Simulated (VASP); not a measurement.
A VASP calculation is set up with these files.

INCAR:
```
ALGO  =  Normal
EDIFF  =  1E-7
ENCUT  =  480
GGA  =  PS
ISIF  =  2
ISMEAR  =  1
ISPIN  =  2
LASPH  =  .True.
LCHARG  =  .False.
LMAXMIX  =  4
LORBIT  =  10
LREAL  =  .False.
LWAVE  =  .False.
MAGMOM  =  2*2.8 2*-0.1
NELM  =  100
PREC  =  Accurate
SIGMA  =  0.1
SYSTEM  =  MnSb
```

File KPOINTS:
```
Automatic mesh
0
Gamma
8 8 6
0 0 0
```

**POSCAR**
```
MnSb
1
    1.9890044047    -3.4450567586     0.0000000000
    1.9890044047     3.4450567586    -0.0000000000
    0.0000000000    -0.0000000000     5.4379427201
Mn Sb
2 2
Direct
  0.0000000000   0.0000000000   0.5000000000
  0.0000000000   0.0000000000   0.0000000000
  0.3270484488   0.6603824488   0.2500000000
  0.6666670000   0.3333330000   0.7500000000
```

POTCAR, in this order: Mn_pv Sb (PBE.64 set). Program: vasp_std.

**Question.** Write an equivalent input for Quantum ESPRESSO's pw.x.

**Answer.** One equivalent input (not run):
```
&CONTROL
  calculation = 'scf'
  pseudo_dir = './pseudo'
  outdir = './out'
  tprnfor = .true.
  tstress = .true.
/
&SYSTEM
  ibrav = 0
  nat = 4
  ntyp = 2
  ecutwfc = 96
  occupations = 'smearing'
  smearing = 'methfessel-paxton'
  degauss = 0.00735
  input_dft = 'pbesol'
  nspin = 2
  starting_magnetization(1) = 0.28
  starting_magnetization(2) = -0.01
/
&ELECTRONS
  conv_thr = 7.3e-09
  electron_maxstep = 100
/
ATOMIC_SPECIES
  Mn 54.938 Mn.upf
  Sb 121.760 Sb.upf
CELL_PARAMETERS angstrom
     1.9890044   -3.4450568    0.0000000
     1.9890044    3.4450568   -0.0000000
     0.0000000   -0.0000000    5.4379427
ATOMIC_POSITIONS crystal
  Mn   0.0000000  0.0000000  0.5000000
  Mn   0.0000000  0.0000000  0.0000000
  Sb   0.3270484  0.6603824  0.2500000
  Sb   0.6666670  0.3333330  0.7500000
K_POINTS automatic
  8 8 6 0 0 0
```
Limits of the translation: the potentials are each code's own (VASP's PAW set, PseudoDojo norm-conserving files in pw.x), so ENCUT and ecutwfc are chosen apart and not converted; conv_thr bounds pw.x's estimated SCF error, while EDIFF bounds the energy change between steps; starting_magnetization is a fraction of the valence charge and MAGMOM a moment in μB, so they match only roughly.

The compound is MnSb in the NiAs type structure. This cell was strained or had an atom moved on purpose.
